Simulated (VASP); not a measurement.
```yaml
crystal:
  lattice:
    - [0.00000, 2.54227, 2.47445]
    - [2.45507, 0.00000, 2.47445]
    - [2.45507, 2.54227, 0.00000]
  atoms:
    - { symbol: Pb, position: [0.00000, 0.00000, 0.00000] }
```

All values below come from PBE GGA, VASP's PBE PAW potentials (set 64) (plane waves; VASP). Settings: 400 eV cut-off, 11×11×11 Γ-centred mesh, first-order Methfessel-Paxton smearing of 0.10 eV, potentials Pb_d.

**Question.** Give the stress tensor in GPa (positive for a compressed cell).

**Answer.** 
```
1.64  0.00  0.00
0.00  0.57  0.00
0.00  0.00  1.30
```
The pressure is its mean diagonal, 1.17 GPa. The shear response of lead is very sensitive to the k-mesh and smearing, so the differences between the diagonal components hold for this mesh only and should not be taken as converged PBE values.

The compound is Pb in the fcc structure. The cell was not relaxed at this level, and the lattice is strained from cubic to orthorhombic.
